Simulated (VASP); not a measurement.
Computed with PBE GGA, VASP's PBE PAW potentials (set 64) (plane waves; VASP 6.6.1).

A VASP calculation is set up with these files.

**INCAR**
```
SYSTEM = Hg
PREC = Accurate; ENCUT = 480; LREAL = .FALSE.
LASPH = .TRUE.
EDIFF = 1E-6; NELM = 100; ALGO = Normal
LMAXMIX = 6
ISMEAR = 1; SIGMA = 0.1
GGA = PE
IBRION = 2; NSW = 60; ISIF = 3
EDIFFG = -0.01
LWAVE = .FALSE.; LCHARG = .FALSE.
```

**KPOINTS**
```
Automatic mesh
0
gamma
 11 11 11
```

POSCAR:
```
Hg
1.0
  2.5486104944  -1.8820066055  -0.0460152723
  2.5486104944   1.8820066055  -0.0460152723
  1.2125366021   0.0000000000   2.9273256145
Hg
1
Cart
  0.0000000000   0.0000000000   0.0000000000
```

POTCAR, in this order: Hg (PBE.64 set). Program: vasp_std.

The run wrote:

File OSZICAR:
```
       N       E                     dE             d eps       ncg     rms          rms(c)
DAV:   1     0.651639015360E+02    0.65164E+02   -0.62431E+03  3088   0.105E+03
DAV:   2     0.889000598599E+00   -0.64275E+02   -0.60975E+02  3042   0.235E+02
DAV:   3    -0.183216028812E+00   -0.10722E+01   -0.10716E+01  3234   0.362E+01
DAV:   4    -0.184342709734E+00   -0.11267E-02   -0.11267E-02  3076   0.117E+00
DAV:   5    -0.184344580769E+00   -0.18710E-05   -0.18709E-05  3164   0.466E-02    0.246E+00
DAV:   6    -0.163340922323E+00    0.21004E-01   -0.65581E-02  3190   0.315E+00    0.192E+00
DAV:   7    -0.162515851114E+00    0.82507E-03   -0.86399E-03  3122   0.985E-01    0.902E-01
DAV:   8    -0.162752035372E+00   -0.23618E-03   -0.86460E-04  3074   0.402E-01    0.305E-02
DAV:   9    -0.162781378299E+00   -0.29343E-04   -0.20714E-05  3148   0.477E-02    0.894E-03
DAV:  10    -0.162787489203E+00   -0.61109E-05   -0.78227E-06  3036   0.312E-02    0.102E-03
DAV:  11    -0.162787429364E+00    0.59839E-07   -0.46340E-08  1562   0.171E-03
   1 F= -.16278743E+00 E0= -.16273738E+00  d E =-.162787E+00
```

File OUTCAR:
```
------------------------ aborting loop because EDIFF is reached ----------------------------------------
  FORCE on cell =-STRESS in cart. coord.  units (eV):
  Direction    XX          YY          ZZ          XY          YZ          ZX
  --------------------------------------------------------------------------------------
  Total        0.0038793      0.0094671      0.0083388     -0.0000000      0.0000000     -0.0025109
  in kB        0.2196842      0.5361246      0.4722302     -0.0000000      0.0000000     -0.1421929
  external PRESSURE =       0.4093463 kB  Pullay stress =       0.0000000 kB
  volume of cell :       28.29
      direct lattice vectors                 reciprocal lattice vectors
     2.548610494 -1.882006605 -0.046015272     0.194729026 -0.265673882 -0.080659313
     2.548610494  1.882006605 -0.046015272     0.194729026  0.265673882 -0.080659313
     1.212536602  0.000000000  2.927325614     0.006121976  0.000000000  0.339072932
 POSITION                                       TOTAL-FORCE (eV/Angst)
 -----------------------------------------------------------------------------------
      0.00000      0.00000      0.00000         0.000000      0.000000      0.000000
 -----------------------------------------------------------------------------------
    total drift:                                0.000000     -0.000000      0.000000
  FREE ENERGIE OF THE ION-ELECTRON SYSTEM (eV)
  ---------------------------------------------------
  free  energy   TOTEN  =        -0.1627874294 eV

  energy  without entropy=       -0.1626372786  energy(sigma->0) =       -0.16273738

 reached required accuracy - stopping structural energy minimisation
```
(Selected blocks of OUTCAR.)

**OUTCAR**
```
 val. band max:        1.3546489967   @ k =  -0.4545   0.4545   0.0000

 cond. band min:       1.3874567146   @ k =   0.4545   0.0909   0.0000


 Fermi energy:         1.3620709705

 k-point     1 :       0.0000    0.0000    0.0000
  band No.  band energies     occupation
      1      -6.3518      2.00000
      2      -5.6506      2.00000
      3      -5.6506      2.00000
      4      -4.5449      2.00000
      5      -4.4998      2.00000
      6      -4.4998      2.00000
      7      12.4044      0.00000
      8      12.4044      0.00000
      9      12.7074      0.00000
     10      16.1923      0.00000

 k-point     2 :       0.0909   -0.0000    0.0000
  band No.  band energies     occupation
      1      -6.2049      2.00000
      2      -5.6424      2.00000
      3      -5.5921      2.00000
      4      -4.5457      2.00000
      5      -4.5210      2.00000
      6      -4.5052      2.00000
      7      10.7995      0.00000
      8      12.4841      0.00000
      9      12.7269      0.00000
     10      16.7768      0.00000

 k-point     3 :       0.1818    0.0000    0.0000
  band No.  band energies     occupation
      1      -5.9367      2.00000
      2      -5.6257      2.00000
      3      -5.2650      2.00000
      4      -4.5703      2.00000
      5      -4.5354      2.00000
      6      -4.5149      2.00000
      7       8.1134      0.00000
      8      12.6673      0.00000
      9      12.8796      0.00000
     10      17.3522      0.00000

 k-point     4 :       0.2727   -0.0000    0.0000
  band No.  band energies     occupation
      1      -5.8438      2.00000
      2      -5.6177      2.00000
      3      -4.6163      2.00000
      4      -4.5727      2.00000
      5      -4.5098      2.00000
      6      -4.3425      2.00000
      7       5.4397      0.00000
      8      12.8274      0.00000
      9      12.9975      0.00000
     10      18.0252      0.00000

 k-point     5 :       0.3636   -0.0000    0.0000
...
```

Unless said otherwise, spin-orbit coupling is left out, though it shifts the bands of the heavy elements here.

The compound is Hg in the a10 structure. It was relaxed first, which changed the volume by +23 %. The start is the result of an earlier pass.
